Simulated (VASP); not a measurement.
A run of VASP 6.6.1:

INCAR

```
PREC = Accurate ; ENCUT = 520
EDIFF = 1E-7 ; ISMEAR = 1
SIGMA = 0.0653 ; LREAL = F
LASPH = T ; NELM = 100
ALGO = Fast ; ISIF = 2
LWAVE = F ; LCHARG = F
GGA = PE ; NBANDS = 45
```

Contents of KPOINTS:

```
regular mesh
0
Gamma
  3 3 1
```

The input POSCAR:

```
SrSi2N3
1.0
   -5.1237790000      0.0000000000      0.0000000000
    0.0516750000      5.9000290000      0.0000000000
    0.0000000000      0.0000000000    -14.9461550000
Si N Sr
4 6 2
Direct
    0.0446471635      0.3153787888      0.7600849182
    0.4712248487      0.9553746261      0.7580975174
    0.9547228331      0.8109299124      0.8489745356
    0.4958419965      0.9327877880      0.9661690916
    0.3105097596      0.2289963321      0.7139578039
    0.8534935687      0.0727706593      0.8167964938
    0.3008084060      0.9490622843      0.8620624502
    0.7970441617      0.8204961365      0.9616969716
    0.4610936309      0.6784492076      0.7336834122
    0.0154212416      0.5379590507      0.8331322002
    0.9883906625      0.2649505621      0.9840167588
    0.4841222997      0.4859926960      0.8428698217
```

Potentials or basis: VASP PAW PBE potentials, release 64 (Si, N, Sr_sv).

Run with:

```console
$ cat potpaw_PBE.64/Si/POTCAR potpaw_PBE.64/N/POTCAR potpaw_PBE.64/Sr_sv/POTCAR > POTCAR
$ mpirun -np 1 vasp_std > vasp.out
```

Hardware: 1 thread of Intel(R) Xeon(R) Platinum 8488C (Sapphire Rapids) (shared host).

Problem. Estimate the wall time of this run.

Solution. Wall time 5.9 min on 1 thread of Intel(R) Xeon(R) Platinum 8488C (Sapphire Rapids) (shared host), peak memory 0.53 GiB. Counts: scf iterations 31, k points 5.
